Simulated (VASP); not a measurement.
Computed with LDA (Ceperley-Alder, Perdew-Zunger) with spin-orbit coupling, VASP's LDA PAW potentials (set 64) (plane waves; VASP).

A VASP calculation is set up with these files.

KPOINTS:
```
K-points
0
Gamma
  6 6 6
0 0 0
```

**POSCAR**
```
ScIr3
1
    3.8483310000     0.0000000000     0.0000000000
    0.0000000000     3.8483310000     0.0000000000
    0.0000000000     0.0000000000     3.8483310000
Sc Ir
1 3
Direct
  0.0000000000   0.0000000000   0.0000000000
  0.0000000000   0.5000000000   0.5000000000
  0.5000000000   0.0000000000   0.5000000000
  0.5000000000   0.5000000000   0.0000000000
```

**INCAR**
```
! general
SYSTEM        = ScIr3
PREC          = Accurate
ENCUT         = 300
LREAL         = .False.
LASPH         = .True.

! electronic loop
EDIFF         = 1E-6
NELM          = 100
ALGO          = Normal   ! blocked Davidson
LMAXMIX       = 6

! smearing
ISMEAR        = -1   ! Fermi-Dirac
SIGMA         = 0.136   ! width (eV)

! functional
GGA_COMPAT    = .False.

! spin
MAGMOM        = 12*0.0
LSORBIT       = .True.
LNONCOLLINEAR = .True.

! ions
ISIF          = 2

! output
LWAVE         = .False.
LCHARG        = .False.
LORBIT        = 11   ! lm-projected
```

POTCAR, in this order: Sc_sv Ir (LDA.64 set). Program: vasp_ncl.

At this cut-off the stress carries a Pulay error, which pulls relaxed volumes low.

Problem. What does the run give for the energy per atom (σ→0), pressure, band gap (on the k-mesh)?

Solution. 
```json
{
  "energy per atom (σ→0)": "-10.344 eV/atom",
  "band gap (on the k-mesh)": "none (metal, semimetal or under 0.01 eV)",
  "pressure": "71.6 kbar"
}
```

OSZICAR:
```
...
DAV:   7    -0.415475652912E+02    0.33748E+00   -0.15997E+00  2828   0.191E+01    0.762E+00
DAV:   8    -0.415025431556E+02    0.45022E-01   -0.88657E-02  2792   0.271E+00    0.203E+00
DAV:   9    -0.414919159421E+02    0.10627E-01   -0.14010E-02  3202   0.126E+00    0.104E+00
DAV:  10    -0.414884190547E+02    0.34969E-02   -0.85604E-03  2360   0.100E+00    0.203E-01
DAV:  11    -0.414881919832E+02    0.22707E-03   -0.12719E-03  2776   0.517E-01    0.658E-02
DAV:  12    -0.414881961478E+02   -0.41646E-05   -0.44485E-05  2866   0.588E-02    0.331E-02
DAV:  13    -0.414881960886E+02    0.59159E-07   -0.50549E-06  2320   0.235E-02
   1 F= -.41488196E+02 E0= -.41376303E+02  d E =-.223787E+00  mag=    -0.0000     0.0000     0.0000
```

The structure comes from a computed database's ScIr3 entry (Pm-3m); how it stands against other phases isn't given here. The cell was scaled from the entry's and not relaxed at this level, so the pressure belongs to this scaled cell, not to the database's. The run is one of a series of settings (GGA_COMPAT = .FALSE., LNONCOLLINEAR = .TRUE., LSORBIT = .TRUE., MAGMOM = 0.0 0.0 0.0 0.0 0.0 0.0 0.0 0.0 0.0 0.0 0.0 0.0, program vasp_ncl against the base run), some of them coarse on purpose.
